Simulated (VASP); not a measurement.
**InS3F4: relaxation of cell and atoms with PBE**

Crystal: InS3F4.

```
In S F
1.0
     4.86984    0.00000    0.00000
     0.00000    4.86984    0.00000
     0.00000    0.00000    4.86984
In S F
1 3 4
Direct
  0.00000 0.00000 0.00000
  0.00000 0.50000 0.50000
  0.50000 0.00000 0.50000
  0.50000 0.50000 0.00000
  0.50000 0.50000 0.50000
  0.50000 0.00000 0.00000
  0.00000 0.00000 0.50000
  0.00000 0.50000 0.00000
```

The cell was built by a generator and needn't be a form met in nature.

The cell isn't the ideal one: species swapped into the Mg3NiO4 type (Pm-3m, No. 221).

```yaml
Program: VASP 6.6.1
Task: relaxation of cell and atoms
Functional: PBE
Potentials_or_basis: VASP PAW PBE potentials, release 64 (In_d, S, F)
Cutoff: 600 eV
k_mesh: 4 × 4 × 4
Occupations: gaussian, width 0.1 eV
Spin: no spin polarisation
Dipole_correction: no
Further_INCAR_settings: ALGO = Normal; EDIFF = 1e-07; IBRION = 2; EDIFFG = -0.04; NSW = 90; ISIF = 3
```

```
Relaxed volume                         : 16.19 Å³/atom
Relaxed cell                           : a = 5.060 Å, b = 5.060 Å, c = 5.060 Å, α = 90.00°, β = 90.00°, γ = 90.00°
Space group after relaxing (to 0.05 Å) : Pm-3m (No. 221)
Energy gained by relaxing              : 43.5 meV/atom
Ionic steps                            : 2
Pressure after relaxing                : 0.0 GPa
Band gap on the k mesh                 : none (metal or under the smearing width)
```

The path:
| step | energy change (eV) | largest force (eV/Å) | pressure (GPa) | volume (Å³) |
| --- | --- | --- | --- | --- |
| 1 | 0.0000 | 0.0000 | 8.98 | 115.49 |
| 2 | -0.3482 | 0.0000 | -0.05 | 129.54 |

Final structure:
```
In S F
1.0
     5.05984    0.00000    0.00000
     0.00000    5.05984    0.00000
     0.00000    0.00000    5.05984
In S F
1 3 4
Direct
  0.00000 0.00000 0.00000
  0.00000 0.50000 0.50000
  0.50000 0.00000 0.50000
  0.50000 0.50000 0.00000
  0.50000 0.50000 0.50000
  0.50000 0.00000 0.00000
  0.00000 0.00000 0.50000
  0.00000 0.50000 0.00000
```

Levels at points of the mesh, in eV from the Fermi level:
| k point | band 24 | band 25 | band 26 | band 27 | band 28 | band 29 | band 30 | band 31 | band 32 | band 33 |
| --- | --- | --- | --- | --- | --- | --- | --- | --- | --- | --- |
| (0.00, 0.00, 0.00) | -4.42 | -2.45 | 0.23 | 0.23 | 0.23 | 0.55 | 0.55 | 0.55 | 0.71 | 0.71 |
| (0.50, 0.00, 0.00) | -3.91 | -1.65 | -0.98 | -0.97 | -0.19 | 0.24 | 0.24 | 0.34 | 0.34 | 0.60 |
| (0.50, 0.50, 0.00) | -3.77 | -1.96 | -1.79 | -1.33 | -1.33 | -0.35 | -0.28 | 0.28 | 0.28 | 0.33 |
| (0.50, 0.50, 0.50) | -3.56 | -2.59 | -2.26 | -2.26 | -2.26 | -0.45 | -0.45 | -0.45 | -0.38 | -0.38 |

Run time: 81 s on 1 thread of Intel(R) Xeon(R) Platinum 8259CL CPU @ 2.50GHz (Skylake/Cascade Lake), with other jobs on the host, peak memory 0.27 GiB.

Caveat: an odd number of electrons without spin polarisation forces a metal; a magnetic or distorted state may lie lower.
